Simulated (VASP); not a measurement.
These are r2SCAN meta-GGA, VASP's PBE PAW potentials (set 64) (plane waves; VASP 6.6.1) values and carry that method's errors.

Input for VASP

### INCAR
```
# general
SYSTEM  = InN
PREC    = Accurate
ENCUT   = 520
LREAL   = .False.
LASPH   = .True.   # aspherical one-centre terms

# electronic loop
EDIFF   = 1E-6   # SCF stop (eV)
NELM    = 100   # most electronic steps
ALGO    = Normal
LMAXMIX = 4   # l cut-off of mixed one-centre charges
LMIXTAU = .True.

# smearing
ISMEAR  = 0
SIGMA   = 0.05

# functional
METAGGA = R2SCAN

# ions
IBRION  = 2   # conjugate gradients
NSW     = 60   # most ionic steps
ISIF    = 3   # ions, shape and volume
EDIFFG  = -0.02

# output
LWAVE   = .False.
LCHARG  = .False.
```

KPOINTS:
```
kpoints
0
Gamma
7 7 4
```

**POSCAR**
```
InN
1
    1.7754082959    -3.0750974440    -0.0000000000
    1.7754082959     3.0750974440     0.0000000000
    0.0000000000     0.0000000000     5.7282095649
In N
2 2
Direct
  0.6666670000   0.3333330000   0.4998374121
  0.3333330000   0.6666670000   0.9998374121
  0.6666670000   0.3333330000   0.8791625879
  0.3333330000   0.6666670000   0.3791625879
```

POTCAR, in this order: In_d N (PBE.64 set). Program: vasp_std.

Task: Estimate the energy per atom (σ→0).

Result: 
The energy per atom (σ→0) comes out as -15.970 eV/atom.

**OSZICAR**
```
...
DAV:  14    -0.638801096266E+02   -0.29541E-03   -0.56654E-04  1296   0.256E-01    0.344E-02
DAV:  15    -0.638803026238E+02   -0.19300E-03   -0.16633E-04  1402   0.151E-01    0.392E-02
DAV:  16    -0.638803067549E+02   -0.41311E-05   -0.74574E-05  1528   0.811E-02    0.283E-02
DAV:  17    -0.638802879911E+02    0.18764E-04   -0.60694E-06  1178   0.261E-02    0.150E-02
DAV:  18    -0.638803179527E+02   -0.29962E-04   -0.69469E-06  1040   0.230E-02    0.669E-03
DAV:  19    -0.638803304992E+02   -0.12547E-04   -0.54027E-06  1048   0.218E-02    0.183E-03
DAV:  20    -0.638803310316E+02   -0.53237E-06   -0.24761E-07   708   0.537E-03
   1 F= -.63880331E+02 E0= -.63880216E+02  d E =-.638803E+02
```

The compound is InN in the wurtzite structure. It was relaxed first. The start is the result of an earlier pass.
